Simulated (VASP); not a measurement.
# Ca3PbS (Pm-3m) in VASP: further runs, part 2 of 2

VASP 6.6.1. The steps go on from the part before.

### 3 Single point, r2SCAN

This run uses another cell than the first one, of 30.04 Å³/atom, 1.015 times its volume.

Contents of POSCAR:

```
Ca3PbS
1.0
    5.3157345588      0.0000000000      0.0000000000
    0.0000000000      5.3157345588      0.0000000000
    0.0000000000      0.0000000000      5.3157345588
Pb S Ca
1 1 3
Direct
    0.0000000000      0.0000000000      0.0000000000
    0.5000000000      0.5000000000      0.5000000000
    0.5000000000      0.5000000000      0.0000000000
    0.0000000000      0.5000000000      0.5000000000
    0.5000000000      0.0000000000      0.5000000000
```

Contents of INCAR.step1:

```
SYSTEM = Ca3PbS
  ALGO = Normal
  EDIFF = 1E-4
  ENCUT = 520
  GGA = PE
  ISMEAR = 0
  LASPH = .TRUE.
  LCHARG = .FALSE.
  LREAL = .FALSE.
  LWAVE = .TRUE.
  NBANDS = 33
  NELM = 60
  PREC = Accurate
  SIGMA = 0.05
```

Contents of INCAR.step2:

```
SYSTEM = Ca3PbS
  ALGO = Normal
  EDIFF = 1E-7
  ENCUT = 520
  ISIF = 2
  ISMEAR = 0
  ISTART = 1
  LASPH = .TRUE.
  LCHARG = .FALSE.
  LMIXTAU = .TRUE.
  LREAL = .FALSE.
  LWAVE = .FALSE.
  METAGGA = R2SCAN
  NBANDS = 33
  NELM = 60
  PREC = Accurate
  SIGMA = 0.05
```

Contents of KPOINTS:

```
k-points
0
G
  4 4 4
  0 0 0
```

Potentials or basis: VASP PAW PBE potentials, release 64 (Pb_d, S, Ca_sv).

Command:

```console
> cat potpaw_PBE.64/Pb_d/POTCAR potpaw_PBE.64/S/POTCAR potpaw_PBE.64/Ca_sv/POTCAR > POTCAR
> cp INCAR.step1 INCAR
> mpirun -np 1 vasp_std > vasp.out
> cp INCAR.step2 INCAR
> mpirun -np 1 vasp_std > vasp.out
```

Wall time 3.4 min (1 thread of Intel Xeon 6975P-C, shared host); peak memory 0.28 GiB.

It converged, with:

| Quantity | Value |
| --- | --- |
| Free energy | -91.6618 eV |
| Pressure | 0.2 GPa |
| Band gap on the k mesh | 0.24 eV, direct |

Levels at points of the mesh, in eV from the valence-band top:
| k point | band 22 | band 23 | band 24 | band 25 | band 26 | band 27 | band 28 | band 29 |
| --- | --- | --- | --- | --- | --- | --- | --- | --- |
| (0.00, 0.00, 0.00) | -4.75 | 0.00 | 0.00 | 0.00 | 0.24 | 0.24 | 0.30 | 0.30 |
| (0.50, 0.00, 0.00) | -4.84 | -2.80 | -0.93 | -0.93 | 0.55 | 1.15 | 1.44 | 2.20 |
| (0.50, 0.50, 0.00) | -4.96 | -1.96 | -1.96 | -0.77 | 1.15 | 1.15 | 1.38 | 1.97 |
| (0.50, 0.50, 0.50) | -5.99 | -1.77 | -1.77 | -1.77 | 1.26 | 1.26 | 1.26 | 2.42 |

Caveat: the PAW data sets were made with another functional, which shifts forces and pressure a little; spin-orbit coupling is left out, which moves the levels of the heavy elements.

### 4 Single point, r2SCAN

This run uses another cell than the first one, of 30.49 Å³/atom, 1.030 times its volume.

Changes to POSCAR since step 3:

```diff
@@ -2,5 +2,5 @@
 1.0
-    5.3157345588      0.0000000000      0.0000000000
-    0.0000000000      5.3157345588      0.0000000000
-    0.0000000000      0.0000000000      5.3157345588
+    5.3421814347      0.0000000000      0.0000000000
+    0.0000000000      5.3421814347      0.0000000000
+    0.0000000000      0.0000000000      5.3421814347
 Pb S Ca
```

Contents of INCAR.step1:

```
  PREC = Accurate
  ENCUT = 520
  ISMEAR = 0
  SIGMA = 0.05
  LREAL = F
  LASPH = T
  NELM = 60
  NBANDS = 33
  GGA = PE
  ALGO = Normal
  EDIFF = 1E-4
  LWAVE = T
  LCHARG = F
```

Contents of INCAR.step2:

```
  PREC = Accurate
  ENCUT = 520
  EDIFF = 1E-7
  ISMEAR = 0
  SIGMA = 0.05
  LREAL = F
  LASPH = T
  NELM = 60
  ALGO = Normal
  ISIF = 2
  LWAVE = F
  LCHARG = F
  METAGGA = R2SCAN
  LMIXTAU = T
  NBANDS = 33
  ISTART = 1
```

Contents of KPOINTS:

```
regular mesh
0
Gamma
  4 4 4
```

Potentials or basis: VASP PAW PBE potentials, release 64 (Pb_d, S, Ca_sv).

Command:

```console
> cat potpaw_PBE.64/Pb_d/POTCAR potpaw_PBE.64/S/POTCAR potpaw_PBE.64/Ca_sv/POTCAR > POTCAR
> cp INCAR.step1 INCAR
> mpirun -np 1 vasp_std > vasp.out
> cp INCAR.step2 INCAR
> mpirun -np 1 vasp_std > vasp.out
```

OUTCAR:

```text
PREC = Accurate
   ENCUT = 520
   EDIFF = 1E-7
   ISMEAR = 0
   LREAL = F
   LASPH = T
   NELM = 60
   ISIF = 2
   METAGGA = R2SCAN
   ISTART = 1

 ion  position               nearest neighbor table
   1  0.000  0.000  0.000-
   2  0.500  0.500  0.500-   3 2.67   4 2.67   5 2.67   3 2.67   5 2.67   4 2.67
   3  0.500  0.500  0.000-   2 2.67   2 2.67
   4  0.000  0.500  0.500-   2 2.67   2 2.67
   5  0.500  0.000  0.500-   2 2.67   2 2.67

  LATTYP: Found a simple cubic cell.
 ALAT       =     5.3421814347

  Lattice vectors:

 A1 = (   5.3421814347,   0.0000000000,   0.0000000000)
 A2 = (   0.0000000000,   5.3421814347,   0.0000000000)
 A3 = (   0.0000000000,   0.0000000000,   5.3421814347)

Analysis of symmetry for initial positions (statically):
=====================================================================
 Subroutine PRICEL returns:
 Original cell was already a primitive cell.

 Routine SETGRP: Setting up the symmetry group for a
[... 156 lines left out ...]
  free energy    TOTEN  =       -91.66091082 eV

  energy without entropy =      -91.66090584  energy(sigma->0) =      -91.66090833

 E-fermi :   4.4683     XC(G=0):  -9.3190

 val. band max:        4.3432111507   @ k =   0.0000   0.0000   0.0000
 cond. band min:       4.5895936533   @ k =   0.0000   0.0000   0.0000
 fundamental gap:      0.2463825027
 Fermi energy:         4.4683203806

 k-point     1 :       0.0000    0.0000    0.0000
  band No.  band energies     occupation
      1     -39.5674      2.00000
      2     -39.5427      2.00000
      3     -39.5427      2.00000
      4     -19.8151      2.00000
      5     -19.8151      2.00000
      6     -19.8151      2.00000
[... 349 lines left out ...]
     32       6.8502      0.00000
     33       7.9092      0.00000

------------------------ aborting loop because EDIFF is reached ----------------------------------------

  FORCE on cell =-STRESS in cart. coord.  units (eV):
  Direction    XX          YY          ZZ          XY          YZ          ZX
  --------------------------------------------------------------------------------------
  -------------------------------------------------------------------------------------
  Total       -0.3999750     -0.3999750     -0.3999750     -0.0000000      0.0000000     -0.0000000
  in kB       -4.2032719     -4.2032719     -4.2032719     -0.0000000      0.0000000     -0.0000000
  external PRESSURE =      -4.2032719 kB  Pullay stress =       0.0000000 kB

 VOLUME and BASIS-vectors are now :
 -----------------------------------------------------------------------------
  energy-cutoff  :      520.00
  volume of cell :      152.46
      direct lattice vectors                 reciprocal lattice vectors
     5.342181435  0.000000000  0.000000000     0.187189449  0.000000000  0.000000000
     0.000000000  5.342181435  0.000000000     0.000000000  0.187189449  0.000000000
     0.000000000  0.000000000  5.342181435     0.000000000  0.000000000  0.187189449

 POSITION                                       TOTAL-FORCE (eV/Angst)
 -----------------------------------------------------------------------------------
      0.00000      0.00000      0.00000         0.000000      0.000000      0.000000
      2.67109      2.67109      2.67109         0.000000      0.000000      0.000000
      2.67109      2.67109      0.00000         0.000000      0.000000      0.000000
      0.00000      2.67109      2.67109         0.000000      0.000000      0.000000
      2.67109      0.00000      2.67109         0.000000      0.000000      0.000000
 -----------------------------------------------------------------------------------
    total drift:                               -0.000000     -0.000000     -0.000000

  FREE ENERGIE OF THE ION-ELECTRON SYSTEM (eV)
  ---------------------------------------------------
  free  energy   TOTEN  =       -91.6609108197 eV

  energy  without entropy=      -91.6609058380  energy(sigma->0) =      -91.66090833
```

Wall time 2.8 min (1 thread of Intel Xeon 6975P-C, shared host); peak memory 0.28 GiB.

What came out:

| Item | Value |
| --- | --- |
| Free energy | -91.6609 eV |
| Pressure | -0.4 GPa |
| Band gap on the k mesh | 0.25 eV, direct |

Caveat: the PAW data sets were made with another functional, which shifts forces and pressure a little; spin-orbit coupling is left out, which moves the levels of the heavy elements.

### 5 Summary

```tsv
cell	gap on the mesh (eV)	pressure (GPa)
a = 5.289 Å, 5 atoms	0.23	0.8
a = 5.316 Å, 5 atoms	0.24	0.2
a = 5.342 Å, 5 atoms	0.25	-0.4
```

Alike in all rows: task single point; level r2SCAN; potentials or basis VASP PAW PBE potentials, release 64 (Pb_d, S, Ca_sv); no spin polarisation; k mesh 4 × 4 × 4; cutoff (eV) 520; smearing gaussian 0.05 eV.

Caveats: the PAW data sets were made with another functional, which shifts forces and pressure a little; spin-orbit coupling is left out, which moves the levels of the heavy elements.

Absolute energies hang on the potentials; compare differences alone.
